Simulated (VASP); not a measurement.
OSZICAR of a VASP run on Ga$_{8}$AsP$_{7}$ (ordered alloy cell):

**OSZICAR**
```
       N       E                     dE             d eps       ncg     rms          rms(c)
DAV:   1     0.141780258976E+04    0.14178E+04   -0.53242E+04  1506   0.212E+03
DAV:   2     0.226789907255E+03   -0.11910E+04   -0.11509E+04  1456   0.611E+02
DAV:   3    -0.500283247041E+02   -0.27682E+03   -0.26054E+03  1680   0.196E+02
DAV:   4    -0.725757286727E+02   -0.22547E+02   -0.22193E+02  1672   0.561E+01
DAV:   5    -0.740330906288E+02   -0.14574E+01   -0.14512E+01  2020   0.151E+01    0.112E+01
DAV:   6    -0.722212351507E+02    0.18119E+01   -0.40535E+00  1976   0.148E+01    0.692E+00
DAV:   7    -0.720678598348E+02    0.15338E+00   -0.17432E+00  1580   0.468E+00    0.278E+00
DAV:   8    -0.720700886148E+02   -0.22288E-02   -0.29703E-01  1680   0.845E+00    0.395E-01
DAV:   9    -0.720742807461E+02   -0.41921E-02   -0.65896E-02  1656   0.264E+00    0.178E-01
DAV:  10    -0.720748177728E+02   -0.53703E-03   -0.15954E-02  1888   0.102E+00    0.103E-01
DAV:  11    -0.720756491222E+02   -0.83135E-03   -0.40105E-03  1712   0.318E-01    0.526E-02
DAV:  12    -0.720759037339E+02   -0.25461E-03   -0.40455E-04  1726   0.230E-01    0.231E-02
DAV:  13    -0.720759186186E+02   -0.14885E-04   -0.11688E-04  1704   0.640E-02    0.133E-02
DAV:  14    -0.720759303709E+02   -0.11752E-04   -0.31568E-05  1598   0.375E-02    0.435E-03
DAV:  15    -0.720759302715E+02    0.99331E-07   -0.60986E-06  1312   0.208E-02
   1 F= -.72075930E+02 E0= -.72075930E+02  d E =-.108800E-13
```

Which electronic solver shows in the log?

It is blocked Davidson (ALGO = Normal, or the opening steps of other solvers). The INCAR had ALGO = Normal.

Can the final energy be trusted as converged?

Self-consistency was reached. It stopped with EDIFF = 1E-6, NELM = 100 (PBE GGA, plane waves, VASP's PBE PAW potentials (set 64)).
